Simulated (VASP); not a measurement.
Method: r2SCAN meta-GGA, VASP's PBE PAW potentials (set 64) (plane waves; VASP).

Gaps are without spin-orbit coupling.

**Question.** Order these relaxed crystals by band gap, smallest first: BaLiF3, Pm-3m (221); KNaSO4, P-3m1 (164); AlN, F-43m (216); TlI, Pm-3m (221).

**Answer.** TlI, Pm-3m (221) (2.07 eV), AlN, F-43m (216) (3.93 eV), KNaSO4, P-3m1 (164) (6.20 eV), BaLiF3, Pm-3m (221) (7.32 eV)
